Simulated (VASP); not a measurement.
TiAu: density of states with LDA

TiAu:

```
Au Ti
1.0
     3.35543   -0.04165   -0.00192
    -0.04165    3.24215    0.01837
    -0.00192    0.01837    3.26435
Au Ti
1 1
Cartesian
  3.2312 0.0841 3.1125
  1.8949 1.4142 1.3813
```

The cell was built by a generator and needn't be a form met in nature.

```json
{"Program": "VASP 6.6.1", "Task": "density of states", "Functional": "LDA", "Potentials or basis": "VASP PAW LDA potentials, release 64 (Au, Ti_sv)", "Cutoff": "520 eV", "k mesh": "5 × 6 × 6, shifted", "Occupations": "fermi-dirac, width 0.1 eV", "Spin": "no spin polarisation", "Dipole correction": "no", "k mesh for the DOS": "8 × 9 × 9", "Occupations for the DOS": "tetrahedron", "Further INCAR settings": "ALGO = Normal; EDIFF = 1e-07"}
```

```json
{"Valence electrons inside the program's atomic spheres": "Au 9.83; Ti 10.19"}
```

Levels at points of the mesh, in eV from the Fermi level:
| k point | band 8 | band 9 | band 10 | band 11 | band 12 | band 13 | band 14 | band 15 |
| --- | --- | --- | --- | --- | --- | --- | --- | --- |
| (0.00, 0.00, 0.00) | -4.83 | -4.47 | -4.40 | -0.22 | 0.17 | 1.63 | 1.66 | 2.09 |
| (0.50, 0.00, 0.00) | -4.92 | -4.47 | -3.84 | -2.87 | -0.25 | 0.53 | 0.76 | 1.81 |

States per cell in windows of 0.5 eV (zero at the Fermi level; states under -8 eV left out):
```
from (eV)  total  Au1_d  Ti2_d  Au1_s  Au1_p  Ti2_p  Ti2_s
     -8.0   0.09   0.00   0.00   0.03   0.00   0.00   0.01
     -7.5   0.13   0.01   0.00   0.04   0.00   0.00   0.01
     -7.0   0.32   0.07   0.01   0.09   0.00   0.01   0.02
     -6.5   1.36   0.77   0.06   0.14   0.01   0.02   0.03
     -6.0   2.46   1.81   0.10   0.05   0.02   0.03   0.03
     -5.5   3.22   2.55   0.15   0.05   0.02   0.04   0.02
     -5.0   2.36   1.95   0.09   0.04   0.02   0.02   0.01
     -4.5   0.79   0.57   0.03   0.04   0.02   0.01   0.01
     -4.0   0.65   0.41   0.03   0.05   0.02   0.01   0.01
     -3.5   0.39   0.15   0.04   0.07   0.02   0.01   0.01
     -3.0   0.38   0.12   0.06   0.08   0.02   0.01   0.00
     -2.5   0.13   0.03   0.03   0.02   0.01   0.00   0.00
     -2.0   0.22   0.04   0.05   0.01   0.03   0.01   0.01
     -1.5   0.75   0.08   0.25   0.02   0.10   0.02   0.02
     -1.0   0.73   0.08   0.29   0.02   0.09   0.02   0.01
     -0.5   1.34   0.12   0.75   0.01   0.10   0.03   0.01
      0.0   0.99   0.09   0.61   0.00   0.05   0.02   0.00
      0.5   1.56   0.11   1.12   0.01   0.04   0.01   0.00
      1.0   1.49   0.11   1.15   0.00   0.04   0.01   0.00
      1.5   2.32   0.18   1.87   0.00   0.03   0.01   0.01
      2.0   0.34   0.03   0.24   0.00   0.01   0.01   0.00
      2.5   0.19   0.02   0.11   0.01   0.01   0.01   0.00
      3.0   0.11   0.01   0.05   0.02   0.01   0.00   0.00
      3.5   0.00   0.00   0.00   0.00   0.00   0.00   0.00
      4.0   0.00   0.00   0.00   0.00   0.00   0.00   0.00
      4.5   0.00   0.00   0.00   0.00   0.00   0.00   0.00
      5.0   0.00   0.00   0.00   0.00   0.00   0.00   0.00
      5.5   0.00   0.00   0.00   0.00   0.00   0.00   0.00
```

Wall time 80 s on 1 thread of Intel(R) Xeon(R) Platinum 8488C (Sapphire Rapids), with other jobs on the host, peak memory 0.3 GiB.

Caveat: the k mesh is coarse (spacing up to 0.37 Å⁻¹), so the values aren't converged. The run has no spin-orbit coupling, so splittings on Au are missing.
